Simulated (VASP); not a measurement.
Input:

```yaml
crystal:
  lattice:
    - [3.85577, 0.00000, 0.00000]
    - [0.00000, 5.45288, 0.00000]
    - [0.00000, 0.00000, 26.68620]
  atoms:
    - { symbol: Si, position: [0.50000, 0.26607, 0.31943] }
    - { symbol: Si, position: [0.00000, 0.24846, 0.38893] }
    - { symbol: Si, position: [0.00000, 0.75154, 0.38893] }
    - { symbol: Si, position: [0.50000, 0.73393, 0.31943] }
    - { symbol: Si, position: [0.50000, 0.24879, 0.46548] }
    - { symbol: Si, position: [0.00000, 0.25121, 0.53452] }
    - { symbol: Si, position: [0.00000, 0.74879, 0.53452] }
    - { symbol: Si, position: [0.50000, 0.75121, 0.46548] }
    - { symbol: Si, position: [0.50000, 0.25154, 0.61107] }
    - { symbol: Si, position: [0.00000, 0.23393, 0.68057] }
    - { symbol: Si, position: [0.00000, 0.76607, 0.68057] }
    - { symbol: Si, position: [0.50000, 0.74846, 0.61107] }
    - { symbol: Ni, position: [0.00000, 0.00000, 0.31998] }
    - { symbol: Ni, position: [0.50000, 0.50000, 0.39640] }
    - { symbol: Ni, position: [0.00000, 0.00000, 0.46175] }
    - { symbol: Ni, position: [0.50000, 0.50000, 0.53825] }
    - { symbol: Ni, position: [0.00000, 0.00000, 0.60360] }
    - { symbol: Ni, position: [0.50000, 0.50000, 0.68002] }
```

Level of theory: PBE GGA, VASP's PBE PAW potentials (set 64) (plane waves; VASP 6.6.1). Run with PREC = Normal, LREAL = Auto, 400 eV cut-off, 7×5×1 Γ-centred mesh, first-order Methfessel-Paxton smearing of 0.10 eV, potentials Si Ni.

Question: Estimate the energy per atom (σ→0), band gap (on the k-mesh) with the smallest direct gap where there is one.

Answer: 
- band gap (on the k-mesh): none (metal, semimetal or under 0.01 eV)
- energy per atom (σ→0): -5.631 eV/atom

Only differences to runs with the same potentials and settings are physical.

The cell is a thin slab with vacuum, built from NiSi2 (fluorite): (110) face. The run is not spin-polarised, so no magnetic state was tried.
